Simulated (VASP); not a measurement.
VASP runs on SrO share one base input (PBE GGA, plane waves, VASP's PBE PAW potentials (set 64)) and change the settings named in each case.

### INCAR
```
# general
SYSTEM   =  SrO
PREC     =  Accurate
ENCUT    =  400
LREAL    =  .FALSE.
LASPH    =  .TRUE.

# electronic loop
EDIFF    =  1E-6
NELM     =  100
ALGO     =  Normal
LMAXMIX  =  4

# smearing
ISMEAR   =  0
SIGMA    =  0.05

# functional
GGA      =  PE

# ions
ISIF     =  2

# output
LWAVE    =  .FALSE.
LCHARG   =  .FALSE.
```

**POSCAR**
```
SrO
1
    3.7942000000     0.0000000000     0.0000000000
   -1.8971000000     3.2858730000     0.0000000000
    0.0000000000     0.0000000000    14.0000000000
Sr O
1 1
Direct
  0.6666670000   0.3333330000   0.5000000000
  0.3333330000   0.6666670000   0.5000000000
```

### KPOINTS
```
Automatic mesh
0
Gamma
7 7 1
0 0 0
```

POTCAR, in this order: Sr_sv O (PBE.64 set). Program: vasp_std.

```
change                                                                                                              E(σ→0) (eV/atom)
------------------------------------------------------------------------------------------------------------------  ----------------
base run                                                                                                                     -5.3290
GGA = PS                                                                                                                           …
GGA_COMPAT = .FALSE., LNONCOLLINEAR = .TRUE., LSORBIT = .TRUE., MAGMOM = 0.0 0.0 0.0 0.0 0.0 0.0, program vasp_ncl           -5.3728
KPOINTS 1×1×1 Γ-centred mesh                                                                                                       …
```

Complete the blanks.

- GGA = PS, E(σ→0) (eV/atom): -5.5925
- KPOINTS 1×1×1 Γ-centred mesh, E(σ→0) (eV/atom): -6.3250

Energies of different potentials or functionals have different zeros.  The cell holds a wide vacuum, so values per volume refer to the whole cell.

The cell is a sheet with vacuum, built from a generated structure.
